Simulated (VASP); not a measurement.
# InS monolayer and its bilayer, part 4 of 6

What are the lattice, gap and band positions of InS monolayer, and what does a second sheet change?

VASP 6.6.1, plane waves and PAW; the level of theory is named at each step.

So far, gap on the k-mesh (eV): step 2 (relaxing the monolayer) 1.83.

**6. The slab in a field, field 0.1**

Level of this step: optB86b-vdW; plane waves and PAW (In, S) (VASP).

Input file INCAR:

```
SYSTEM = InS
PREC = Normal
ENCUT = 350
EDIFF = 1E-06
NELM = 120
ISMEAR = 0
SIGMA = 0.03
LREAL = .FALSE.
ALGO = Fast
GGA = MK
AGGAC = 0
LUSE_VDW = .TRUE.
PARAM1 = 0.1234
PARAM2 = 1
LASPH = .TRUE.
NBANDS = 15
LORBIT = 11
LWAVE = .FALSE.
LCHARG = .FALSE.
KPAR = 4
IDIPOL = 3
LDIPOL = .TRUE.
DIPOL = 0.5 0.5 0.5
EFIELD = 0.1
```

Input file POSCAR:

```
InS
1.0
    3.8935014421      0.0000000000      0.0000000000
   -1.9467507211      3.3718711585      0.0000000000
    0.0000000000      0.0000000000     22.0000000000
In S
2 2
Direct
    0.3333333333      0.6666666667      0.4363226172
    0.3333333333      0.6666666667      0.5636773828
    0.6666666667      0.3333333333      0.3809920185
    0.6666666667      0.3333333333      0.6190079815
```

Input file KPOINTS:

```
Automatic mesh
0
Gamma
9 9 1
0 0 0
```

PAW data sets: In and S (PBE family, release 64).

The run is started by

```sh
> mpirun -np 4 vasp_std
```

What it wrote:

```text
[... set-up lines as in an earlier step ...]
 entering main loop
       N       E                     dE             d eps       ncg     rms          rms(c)
DAV:   1     0.105621634336E+03    0.10562E+03   -0.44202E+03   360   0.607E+02
DAV:   2     0.569512508640E+01   -0.99927E+02   -0.93342E+02   551   0.132E+02
DAV:   3    -0.927520181091E+01   -0.14970E+02   -0.14787E+02   472   0.582E+01
DAV:   4    -0.972760252949E+01   -0.45240E+00   -0.45068E+00   459   0.125E+01
[...]
RMM:  19    -0.887627511066E+01   -0.35892E-05   -0.31739E-07   287   0.230E-03    0.177E-03
RMM:  20    -0.887628062604E+01   -0.55154E-05   -0.64736E-07   344   0.301E-03    0.562E-04
RMM:  21    -0.887628112060E+01   -0.49456E-06   -0.77769E-08   203   0.138E-03
   1 F= -.88762811E+01 E0= -.88762811E+01  d E =-.246801E-21
```

Wall time 92 s (4 MPI ranks of Intel Xeon Platinum 8259CL at 2.50GHz (Skylake/Cascade Lake), shared host); peak memory 1.6 GiB.

Parts of OUTCAR (step 6):

```text
  Total       -0.0171463     -0.0171463     -0.0236975      0.0000000      0.0000000     -0.0000000
  in kB       -0.0951148     -0.0951148     -0.1314554      0.0000000      0.0000000     -0.0000000
  external PRESSURE =      -0.1072283 kB  Pullay stress =       0.0000000 kB

 POSITION                                       TOTAL-FORCE (eV/Angst)
 -----------------------------------------------------------------------------------
     -0.00000      2.24791      9.59910        -0.000000      0.000000     -0.014491
     -0.00000      2.24791     12.40090         0.000000     -0.000000     -0.028888
      1.94675      1.12396      8.38182         0.000000      0.000000      0.018253
      1.94675      1.12396     13.61818        -0.000000     -0.000000      0.025126
 -----------------------------------------------------------------------------------
    total drift:                                0.000007     -0.000003      0.000156

  FREE ENERGIE OF THE ION-ELECTRON SYSTEM (eV)
  ---------------------------------------------------
  free  energy   TOTEN  =        -8.8762811206 eV

  energy  without entropy=       -8.8762811206  energy(sigma->0) =       -8.87628112

[... 2 parts as in an earlier step ...]

[... 1 further part left out ...]
[key lines of the parts left out:]
E-fermi :  -3.0677
```

Numbers from this step:

| Item | Value |
| --- | --- |
| Fermi energy | -3.068 eV |
| dipole moment | 0, 0, 0.04984 e·Å |

Energy at zero smearing: -8.87628 eV.

**7. With spin-orbit coupling**

This step: optB86b-vdW, spin-orbit coupling; plane waves and PAW (In, S) (VASP 6.6.1).

For heavy elements spin-orbit coupling shifts the highest filled levels.

INCAR, as its differences from that of step 6:

```diff
@@ -15,4 +15,7 @@
 LASPH = .TRUE.
-NBANDS = 15
-LORBIT = 11
+LNONCOLLINEAR = .TRUE.
+MAGMOM = 0 0 0 0 0 0 0 0 0 0 0 0
+NBANDS = 30
+GGA_COMPAT = .FALSE.
+LSORBIT = .TRUE.
 LWAVE = .FALSE.
@@ -23,2 +26 @@
 DIPOL = 0.5 0.5 0.5
-EFIELD = 0.1
```

POSCAR is that of step 6.

KPOINTS is that of step 6.

Input file KPOINTS_OPT:

```
Line mode
14
Line-mode
Reciprocal
  0.00000000   0.00000000   0.00000000 GAMMA
  0.50000000   0.00000000   0.00000000 M

  0.50000000   0.00000000   0.00000000 M
  0.33333333   0.33333333   0.00000000 K

  0.33333333   0.33333333   0.00000000 K
  0.00000000   0.00000000   0.00000000 GAMMA
```

The run is started by

```sh
> mpirun -np 4 vasp_ncl
```

What it wrote:

```text
[... set-up lines as in an earlier step ...]
 entering main loop
       N       E                     dE             d eps       ncg     rms          rms(c)
DAV:   1     0.113460943226E+03    0.11346E+03   -0.43743E+03  1140   0.615E+02
DAV:   2     0.947417508399E+01   -0.10399E+03   -0.98982E+02  1668   0.136E+02
DAV:   3    -0.904951441044E+01   -0.18524E+02   -0.18292E+02  1436   0.622E+01
DAV:   4    -0.973090013923E+01   -0.68139E+00   -0.67929E+00  1440   0.150E+01
DAV:   5    -0.974912846363E+01   -0.18228E-01   -0.18221E-01  1578   0.247E+00    0.853E+00
RMM:   6    -0.895715286863E+01    0.79198E+00   -0.12470E+00  1225   0.461E+00    0.560E+00
RMM:   7    -0.892719583256E+01    0.29957E-01   -0.56425E-01  1294   0.316E+00    0.219E+00
RMM:   8    -0.890533726689E+01    0.21859E-01   -0.73694E-02  1259   0.146E+00    0.634E-01
RMM:   9    -0.890597706917E+01   -0.63980E-03   -0.83107E-03  1448   0.608E-01    0.232E-01
RMM:  10    -0.890538694857E+01    0.59012E-03   -0.23003E-03  1433   0.271E-01    0.133E-01
RMM:  11    -0.890570369939E+01   -0.31675E-03   -0.72789E-04  1366   0.171E-01    0.410E-02
RMM:  12    -0.890570995834E+01   -0.62589E-05   -0.18336E-04  1586   0.831E-02    0.342E-02
RMM:  13    -0.890570236874E+01    0.75896E-05   -0.42942E-05  1693   0.374E-02    0.535E-02
RMM:  14    -0.890577996211E+01   -0.77593E-04   -0.51549E-05  1386   0.332E-02    0.232E-02
RMM:  15    -0.890579784109E+01   -0.17879E-04   -0.84585E-06  1440   0.176E-02    0.149E-02
RMM:  16    -0.890580784473E+01   -0.10004E-04   -0.13474E-06  1183   0.772E-03    0.154E-02
RMM:  17    -0.890583888893E+01   -0.31044E-04   -0.19292E-06  1302   0.803E-03    0.223E-03
RMM:  18    -0.890584050944E+01   -0.16205E-05   -0.15452E-06  1262   0.571E-03    0.276E-03
RMM:  19    -0.890583047711E+01    0.10032E-04   -0.38518E-06  1359   0.639E-03    0.412E-03
RMM:  20    -0.890583095018E+01   -0.47307E-06   -0.19459E-07  1058   0.234E-03
   1 F= -.89058310E+01 E0= -.89058310E+01  d E =-.360633E-19  mag=    -0.0000     0.0000     0.0000
 Start KPOINTS_OPT (optional k-point list driver)
k-point batch [1-19\42]
       N       E                     dE             ncg
DAV:   1    -0.382492896295E+03   -0.54446E+04     1140
DAV:   2    -0.225323546285E+04   -0.18707E+04     1764
DAV:   3    -0.257728229776E+04   -0.32405E+03     1386
DAV:   4    -0.258994873244E+04   -0.12666E+02     1504
DAV:   5    -0.259037171392E+04   -0.42298E+00     1576
DAV:   6    -0.259038543761E+04   -0.13724E-01     1562
DAV:   7    -0.259038612267E+04   -0.68506E-03     1602
DAV:   8    -0.259038616597E+04   -0.43300E-04     1550
DAV:   9    -0.259038616699E+04   -0.10171E-05     1138
DAV:  10    -0.259038616705E+04   -0.58564E-07      948
[...]
k-point batch [39-42\42]
       N       E                     dE             ncg
DAV:   1     0.571177297031E+04   -0.13272E+03      240
DAV:   2     0.534774221052E+04   -0.36403E+03      374
DAV:   3     0.526987061780E+04   -0.77872E+02      312
DAV:   4     0.526735335332E+04   -0.25173E+01      344
DAV:   5     0.526725254494E+04   -0.10081E+00      328
DAV:   6     0.526724927578E+04   -0.32692E-02      362
DAV:   7     0.526724916866E+04   -0.10713E-03      340
DAV:   8     0.526724916126E+04   -0.74011E-05      338
DAV:   9     0.526724916097E+04   -0.29085E-06      260
```

Elapsed: 4.2 min, on 4 MPI ranks; peak memory 2.8 GiB; 14 min of CPU time.

From OUTCAR (step 7):

```text
   k-points           NKPTS =     19   k-points in BZ     NKDIM =     19   number of bands    NBANDS=     30

   NELECT =      18.0000    total number of electrons

 E-fermi :  -3.0774

 k-point     1 :       0.0000    0.0000    0.0000
  band No.  band energies     occupation
    ...
     14      -3.8595      1.00000
     15      -3.8042      1.00000
     16      -3.8042      1.00000
     17      -3.3487      1.00000
     18      -3.3487      1.00000
     19      -1.4372      0.00000
     20      -1.4372      0.00000
     21       0.0443      0.00000
     22       0.0443      0.00000
     23       2.1490      0.00000
    ...

Total vdW correction in eV:      4.5849244

  Total       -0.0352970     -0.0352970     -0.0417591      0.0000000     -0.0000000      0.0000000
  in kB       -0.1958006     -0.1958006     -0.2316475      0.0000000     -0.0000000      0.0000000
  external PRESSURE =      -0.2077496 kB  Pullay stress =       0.0000000 kB

 POSITION                                       TOTAL-FORCE (eV/Angst)
 -----------------------------------------------------------------------------------
     -0.00000      2.24791      9.59910        -0.000000      0.000000      0.009926
     -0.00000      2.24791     12.40090        -0.000000      0.000000     -0.009926
      1.94675      1.12396      8.38182        -0.000000     -0.000000      0.000760
      1.94675      1.12396     13.61818         0.000000     -0.000000     -0.000760
 -----------------------------------------------------------------------------------
    total drift:                                0.000006     -0.000003     -0.000000

  FREE ENERGIE OF THE ION-ELECTRON SYSTEM (eV)
  ---------------------------------------------------
  free  energy   TOTEN  =        -8.9058309502 eV

  energy  without entropy=       -8.9058309502  energy(sigma->0) =       -8.90583095

Total vdW correction in eV:      4.5849002

 vacuum level on the upper side and lower side of the slab         2.535         2.535

 Spin-Orbit-Coupling matrix elements
 Ion:    1  E_soc:     -0.0300977
 Ion:    2  E_soc:     -0.0300977
 Ion:    3  E_soc:     -0.0023942
 Ion:    4  E_soc:     -0.0023942

[... 7 parts as in an earlier step ...]

[... 9 further parts left out ...]
```

This step gave:

* electronic cycles: 20
* free energy (TOTEN): -8.906 eV
* Fermi energy: -3.077 eV
* least gap on mesh and path: 1.824 eV
* least direct gap on mesh and path: 1.911 eV
* dipole moment: 0, 0, 0 e·Å

On-site spin-orbit energy by atom:

```tsv
atom	on-site spin-orbit energy (eV)
In1	-0.0301
In2	-0.0301
S3	-0.0024
S4	-0.0024
```

Electronic bands along the path, in eV, zero at the valence-band top; v1 is the highest filled band, c1 the lowest empty one:

```tsv
point	v4	v3	v2	v1	c1	c2	c3	c4
Γ	-0.54	-0.54	-0.09	-0.09	1.82	1.82	3.31	3.31
0.46 of the way	-1.00	-1.00	-0.03	-0.03	2.91	2.91	3.44	3.44
M	-1.45	-1.45	-0.80	-0.80	2.42	2.42	2.71	2.71
0.46 of the way	-1.41	-1.37	-0.80	-0.79	2.70	2.73	3.11	3.13
K	-1.33	-1.29	-0.90	-0.88	2.65	2.73	3.43	3.46
0.54 of the way	-1.36	-1.32	-0.05	-0.05	3.14	3.16	3.67	3.68
Γ	-0.54	-0.54	-0.09	-0.09	1.82	1.82	3.31	3.31
```

On this path the gap is indirect, 1.82 eV, with the valence top between K and Γ and the conduction bottom at Γ. The least direct gap is 1.91 eV.

**8. A rigid stacking**

This step: optB86b-vdW; plane waves and PAW (In, S) (VASP 6.6.1).

System of this step: bilayer of InS monolayer. The cell holds 8 atoms: 4 In and 4 S. Cell: a = 3.894 Å, b = 3.894 Å, c = 30.573 Å, α = 90.0°, β = 90.0°, γ = 120.0°. upper sheet same orientation, shifted by (0.00, 0.00). Vacuum lies along c.

Two rigid sheets are set at a typed distance in several high-symmetry stackings, to find where to start. The upper sheet is shifted or turned in the plane and never flipped over.

Input file INCAR:

```
SYSTEM = InS
PREC = Normal
ENCUT = 350
EDIFF = 1E-05
NELM = 120
ISMEAR = 0
SIGMA = 0.03
LREAL = .FALSE.
ALGO = Fast
GGA = MK
AGGAC = 0
LUSE_VDW = .TRUE.
PARAM1 = 0.1234
PARAM2 = 1
LASPH = .TRUE.
NBANDS = 26
LORBIT = 11
LWAVE = .FALSE.
LCHARG = .FALSE.
KPAR = 4
IDIPOL = 3
LDIPOL = .TRUE.
DIPOL = 0.5 0.5 0.5
```

Input file POSCAR:

```
InS
1.0
    3.8935014421      0.0000000000      0.0000000000
   -1.9467507211      3.3718711585      0.0000000000
    0.0000000000      0.0000000000     30.5727023720
In S
4 4
Direct
    0.3333333300      0.6666666700      0.3178414900
    0.3333333300      0.6666666700      0.4094854900
    0.3333333300      0.6666666700      0.5905145100
    0.3333333300      0.6666666700      0.6821585100
    0.6666666700      0.3333333300      0.2780258000
    0.6666666700      0.3333333300      0.4493011800
    0.6666666700      0.3333333300      0.5506988200
    0.6666666700      0.3333333300      0.7219742000
```

KPOINTS is that of step 7.

The run is started by

```sh
> mpirun -np 4 vasp_std
```

What it wrote:

```text
[banner, memory and clock lines left out]
running    4 mpi-ranks, on    1 nodes
 distrk:  each k-point on    1 cores,    4 groups
 distr:  one band on    1 cores,    1 groups

 POSCAR found type information on POSCAR InS
 POSCAR found :  2 types and       8 ions
 [... a notice as in an earlier step ...]

 [... a notice as in an earlier step ...]

 LDA part: xc-table for (Slater+PW92), standard interpolation
 POSCAR, INCAR and KPOINTS ok, starting setup
 FFT: planning ... GRIDC
 FFT: planning ... GRID_SOFT
 FFT: planning ... GRID
 WAVECAR not read
 entering main loop
       N       E                     dE             d eps       ncg     rms          rms(c)
DAV:   1     0.219660623930E+03    0.21966E+03   -0.96169E+03   624   0.748E+02
DAV:   2     0.118561799591E+02   -0.20780E+03   -0.20122E+03   906   0.162E+02
DAV:   3    -0.184615889908E+02   -0.30318E+02   -0.30023E+02   810   0.676E+01
DAV:   4    -0.194674470120E+02   -0.10059E+01   -0.10032E+01   788   0.150E+01
DAV:   5    -0.195008331699E+02   -0.33386E-01   -0.33369E-01   888   0.264E+00    0.124E+01
RMM:   6    -0.179047378556E+02    0.15961E+01   -0.28950E+00   646   0.552E+00    0.810E+00
RMM:   7    -0.179004207234E+02    0.43171E-02   -0.19296E+00   684   0.424E+00    0.286E+00
RMM:   8    -0.178310011796E+02    0.69420E-01   -0.41984E-01   651   0.246E+00    0.404E-01
RMM:   9    -0.178210881951E+02    0.99130E-02   -0.32290E-02   723   0.893E-01    0.252E-01
RMM:  10    -0.178219125310E+02   -0.82434E-03   -0.82542E-03   849   0.352E-01    0.191E-01
RMM:  11    -0.178224885468E+02   -0.57602E-03   -0.25934E-03   721   0.213E-01    0.125E-01
RMM:  12    -0.178220263501E+02    0.46220E-03   -0.11329E-03   753   0.136E-01    0.406E-02
RMM:  13    -0.178221014911E+02   -0.75141E-04   -0.42534E-04   841   0.749E-02    0.393E-02
RMM:  14    -0.178221155430E+02   -0.14052E-04   -0.43982E-05   657   0.327E-02    0.170E-02
RMM:  15    -0.178221237464E+02   -0.82034E-05   -0.38855E-05   613   0.241E-02
   1 F= -.17822124E+02 E0= -.17822124E+02  d E =-.105393E-11
```

Wall time 1.7 min (4 MPI ranks); peak memory 1.9 GiB.

Parts of OUTCAR (step 8):

```text
   k-points           NKPTS =     12   k-points in BZ     NKDIM =     12   number of bands    NBANDS=     26

   ENCUT  =  350.0 eV  25.72 Ry    5.07 a.u.   5.94  5.94 46.64*2*pi/ulx,y,z

   NELECT =      36.0000    total number of electrons

 E-fermi :  -1.2077

 k-point     1 :       0.0000    0.0000    0.0000
  band No.  band energies     occupation
    ...
     14      -2.3827      2.00000
     15      -2.3526      2.00000
     16      -2.3526      2.00000
     17      -2.2999      2.00000
     18      -1.4088      2.00000
     19      -0.1583      0.00000
     20       0.3770      0.00000
     21       1.3659      0.00000
     22       1.5770      0.00000
     23       3.7267      0.00000
    ...

Total vdW correction in eV:      8.7956065

  Total        0.0591574      0.0591574      1.7379433     -0.0000000      0.0000000     -0.0000000
  in kB        0.2361427      0.2361427      6.9374689     -0.0000000      0.0000000     -0.0000000
  external PRESSURE =       2.4699181 kB  Pullay stress =       0.0000000 kB

 POSITION                                       TOTAL-FORCE (eV/Angst)
 -----------------------------------------------------------------------------------
     -0.00000      2.24791      9.71727         0.000000     -0.000000     -0.008270
     -0.00000      2.24791     12.51908         0.000000     -0.000000     -0.127430
     -0.00000      2.24791     18.05362         0.000000     -0.000000      0.127430
     -0.00000      2.24791     20.85543         0.000000     -0.000000      0.008270
      1.94675      1.12396      8.50000        -0.000000      0.000000      0.001910
      1.94675      1.12396     13.73635        -0.000000      0.000000     -0.307289
      1.94675      1.12396     16.83635        -0.000000     -0.000000      0.307289
      1.94675      1.12396     22.07270        -0.000000      0.000000     -0.001910
 -----------------------------------------------------------------------------------
    total drift:                               -0.000031      0.000018      0.000000

  FREE ENERGIE OF THE ION-ELECTRON SYSTEM (eV)
  ---------------------------------------------------
  free  energy   TOTEN  =       -17.8221237464 eV

  energy  without entropy=      -17.8221237464  energy(sigma->0) =      -17.82212375

Total vdW correction in eV:      8.7958837

 vacuum level on the upper side and lower side of the slab         4.044         4.044

[... 2 parts as in an earlier step ...]

[... 14 further parts left out ...]
```

Numbers from this step:

| Quantity | Value |
| --- | --- |
| electronic cycles | 15 |
| electrons | 36 |
| free energy (TOTEN) | -17.82 eV |
| Fermi energy | -1.208 eV |
| gap on the k-mesh | 1.188 eV |
| least direct gap on the k-mesh | 1.251 eV |

Force by atom:

```tsv
atom	x (eV/Å)	y (eV/Å)	z (eV/Å)	size
In1	0.000	0.000	-0.008	0.008
In2	0.000	0.000	-0.127	0.127
In3	0.000	0.000	0.127	0.127
In4	0.000	0.000	0.008	0.008
S5	0.000	0.000	0.002	0.002
S6	0.000	0.000	-0.307	0.307
S7	0.000	0.000	0.307	0.307
S8	0.000	0.000	-0.002	0.002
```

Energy at zero smearing: -17.82212 eV.

**9. A rigid stacking**

INCAR is that of step 8.

Input file POSCAR:

```
InS
1.0
    3.8935014421      0.0000000000      0.0000000000
   -1.9467507211      3.3718711585      0.0000000000
    0.0000000000      0.0000000000     30.5727023720
In S
4 4
Direct
    0.3333333300      0.6666666700      0.3178414900
    0.3333333300      0.6666666700      0.4094854900
    0.6666666700      0.3333333300      0.5905145100
    0.6666666700      0.3333333300      0.6821585100
    0.6666666700      0.3333333300      0.2780258000
    0.6666666700      0.3333333300      0.4493011800
    0.0000000000      1.0000000000      0.5506988200
    0.0000000000      1.0000000000      0.7219742000
```

KPOINTS is that of step 8.

The run is started by

```sh
> mpirun -np 4 vasp_std
```

What it wrote:

```text
[... set-up lines as in an earlier step ...]
 entering main loop
       N       E                     dE             d eps       ncg     rms          rms(c)
DAV:   1     0.219353210028E+03    0.21935E+03   -0.96146E+03   624   0.748E+02
DAV:   2     0.112808781961E+02   -0.20807E+03   -0.20201E+03   920   0.163E+02
DAV:   3    -0.186624978538E+02   -0.29943E+02   -0.29662E+02   788   0.671E+01
DAV:   4    -0.196492469603E+02   -0.98675E+00   -0.98331E+00   796   0.148E+01
[...]
RMM:  13    -0.180002755370E+02   -0.90718E-04   -0.60075E-04   860   0.870E-02    0.477E-02
RMM:  14    -0.180002987580E+02   -0.23221E-04   -0.57913E-05   721   0.370E-02    0.216E-02
RMM:  15    -0.180003045641E+02   -0.58062E-05   -0.89016E-05   719   0.333E-02
   1 F= -.18000305E+02 E0= -.18000305E+02  d E =-.144427E-19
```

Run time: 78 s. Hardware: 4 MPI ranks; peak memory 1.9 GiB.

Parts of OUTCAR (step 9):

```text
  Total        0.1133263      0.1133263     -0.2471076     -0.0000000      0.0000000      0.0000000
  in kB        0.4523726      0.4523726     -0.9863967     -0.0000000      0.0000000      0.0000000
  external PRESSURE =      -0.0272172 kB  Pullay stress =       0.0000000 kB

 POSITION                                       TOTAL-FORCE (eV/Angst)
 -----------------------------------------------------------------------------------
     -0.00000      2.24791      9.71727         0.000000     -0.000000      0.004503
     -0.00000      2.24791     12.51908         0.000000     -0.000000      0.014469
      1.94675      1.12396     18.05362        -0.000000     -0.000000     -0.012681
      1.94675      1.12396     20.85543         0.000000     -0.000000     -0.004119
      1.94675      1.12396      8.50000         0.000000     -0.000000      0.001862
      1.94675      1.12396     13.73635        -0.000000     -0.000000      0.043351
      0.00000      0.00000     16.83635        -0.000000      0.000000     -0.045208
      0.00000      0.00000     22.07270         0.000000     -0.000000     -0.002177
 -----------------------------------------------------------------------------------
    total drift:                               -0.000014      0.000007     -0.000027

  FREE ENERGIE OF THE ION-ELECTRON SYSTEM (eV)
  ---------------------------------------------------
  free  energy   TOTEN  =       -18.0003045641 eV

  energy  without entropy=      -18.0003045641  energy(sigma->0) =      -18.00030456

[... 2 parts as in an earlier step ...]

[... 1 further part left out ...]
[key lines of the parts left out:]
E-fermi :  -1.3651
```

Energy at zero smearing: -18.00030 eV.

[end of part 4 of 6]

[Lines on the potential files, build, host, timing and source positions are cut from VASP's logs without a mark.]

[Logs are printed without paths, hosts, clocks, repeated set-up lines and the standing remarks that a program may print on its own settings, such as how far it seeks lower states.]

[Hosts, paths, dates, database ids (printed as entryN), source tags and the programs' standing remarks are cut or masked in the printed files.]

[Runs that stopped without an error message from VASP are left out.]

[In band tables of VASP the shares of atoms and orbitals are scaled to a sum of 1 inside the atoms' spheres.]

[VASP counts the dipole in electrons times Å, so a positive number points the physical dipole along −c.]
